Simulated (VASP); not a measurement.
A convergence study with VASP on CoSi2 (fluorite): one setting is varied, all else stays as given below, so the limit is that of these other settings. The cell's lengths are 1 % over those of the tabulated start and one atom is moved, so it is off equilibrium.

```
CoSi2
1.0
    0.00000     2.70680     2.70680
    2.70680     0.00000     2.70680
    2.70680     2.70680     0.00000
Co Si
1 2
Cartesian
  0.00000   0.00000   0.00000
  1.35340   1.35340   1.35340
  4.12080   4.06020   4.06020
```

Calculation: PBEsol GGA, VASP's PBE PAW potentials (set 64) (plane waves; VASP). The tightest run used: 1000 eV cut-off, 11×11×11 Γ-centred mesh, first-order Methfessel-Paxton smearing of 0.10 eV, potentials Co Si.

Problem. The settings run are ENCUT = 150; ENCUT = 200; ENCUT = 250; ENCUT = 300; ENCUT = 350; ENCUT = 400; ENCUT = 450; ENCUT = 500; ENCUT = 550; ENCUT = 600; ENCUT = 650; ENCUT = 700; ENCUT = 750; ENCUT = 800; ENCUT = 850; ENCUT = 1000. From which on does the energy per atom stay within 0.01 eV/atom of the tightest run?

Solution. From ENCUT = 300 on: it is off by 0.0014 there and by no more than 0.01 in any finer run, while ENCUT = 250 is off by 0.0177.
| setting | E (eV/atom) | pressure (GPa) | largest force (eV/Å) | plane waves | difference judged (eV/atom) |
|---|---|---|---|---|---|
| ENCUT = 150 | -5.4869 | -180.54 | 0.525 | 171 | 1.4800 |
| ENCUT = 200 | -6.8291 | -38.20 | 0.446 | 268 | 0.1378 |
| ENCUT = 250 | -6.9492 | -12.76 | 0.453 | 365 | 0.0177 |
| ENCUT = 300 | -6.9655 | -9.72 | 0.459 | 487 | 0.0014 |
| ENCUT = 350 | -6.9677 | -9.70 | 0.460 | 609 | 0.0008 |
| ENCUT = 400 | -6.9674 | -9.64 | 0.461 | 736 | 0.0006 |
| ENCUT = 450 | -6.9670 | -9.53 | 0.461 | 881 | 0.0002 |
| ENCUT = 500 | -6.9669 | -9.49 | 0.461 | 1026 | 0.0000 |
| ENCUT = 550 | -6.9669 | -9.50 | 0.461 | 1211 | 0.0000 |
| ENCUT = 600 | -6.9669 | -9.52 | 0.461 | 1363 | 0.0000 |
| ENCUT = 650 | -6.9669 | -9.51 | 0.461 | 1505 | 0.0000 |
| ENCUT = 700 | -6.9669 | -9.49 | 0.461 | 1687 | 0.0000 |
| ENCUT = 750 | -6.9669 | -9.49 | 0.461 | 1868 | 0.0000 |
| ENCUT = 800 | -6.9669 | -9.49 | 0.461 | 2085 | 0.0000 |
| ENCUT = 850 | -6.9669 | -9.50 | 0.461 | 2249 | 0.0000 |
| ENCUT = 1000 | -6.9669 | -9.49 | 0.461 | 2863 | 0.0000 |

Left out are rungs that failed or repeat a setting and relaxations that didn't move; long series are thinned to 24 rows.

The compound is CoSi2 in the fluorite structure. The cell was not relaxed at this level, it is distorted from the ideal structure. The run is not spin-polarised, so no magnetic state was tried. The electron count is odd and the run is not spin-polarised, which forces a metal.
